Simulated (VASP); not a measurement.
Consider the following.

```
CELL_PARAMETERS angstrom
      5.19861     0.12941    -0.09217
      1.38066     7.59283    -0.07851
      2.26371     0.97562     7.15862
ATOMIC_POSITIONS crystal
  P  0.58392 0.12870 0.96680
  P  0.41608 0.87130 0.03320
  I  0.44447 0.22100 0.67173
  I  0.55553 0.77900 0.32827
  I  0.20117 0.28980 0.19218
  I  0.79883 0.71020 0.80782
```

All values below come from PBE GGA, VASP's PBE PAW potentials (set 64) (plane waves; VASP). Settings: 400 eV cut-off, Gaussian smearing of 0.050 eV, potentials P I.

Without a dispersion term in the relaxation, distances and binding between the weakly bound layers, chains or molecules are unreliable, and so is what depends on them. Unless said otherwise, spin-orbit coupling is left out, though it shifts the bands of the heavy elements here.

Question: Give the energies of bands 9 to 22 at the high-symmetry points, in eV from the valence-band maximum.

Answer: 
| band | Γ | X | Z | T | V |
|---|---|---|---|---|---|
| 9 | -3.43 | -3.25 | -3.74 | -3.80 | -3.35 |
| 10 | -3.13 | -3.24 | -3.41 | -3.36 | -3.23 |
| 11 | -2.14 | -2.01 | -2.45 | -2.42 | -1.83 |
| 12 | -1.87 | -1.78 | -1.42 | -1.57 | -1.77 |
| 13 | -1.31 | -1.60 | -1.41 | -1.56 | -1.54 |
| 14 | -1.09 | -1.10 | -1.36 | -1.22 | -1.41 |
| 15 | -0.99 | -1.06 | -1.28 | -1.17 | -1.18 |
| 16 | -0.87 | -1.04 | -1.24 | -1.03 | -1.12 |
| 17 | -0.76 | -0.86 | -0.67 | -0.73 | -0.87 |
| 18 | -0.65 | -0.74 | -0.65 | -0.69 | -0.84 |
| 19 | -0.51 | -0.60 | -0.19 | -0.09 | -0.65 |
| 20 | 2.16 | 2.15 | 2.20 | 2.17 | 2.45 |
| 21 | 2.36 | 2.48 | 2.74 | 2.41 | 2.55 |
| 22 | 2.58 | 2.57 | 2.77 | 2.64 | 2.63 |

The gap is indirect, 2.02 eV, from the valence maximum at R to the conduction minimum at Y.

The structure comes from a measured PI2 entry of the Crystallography Open Database, whose conditions weren't checked. It was relaxed first, which changed the volume by +30 %.
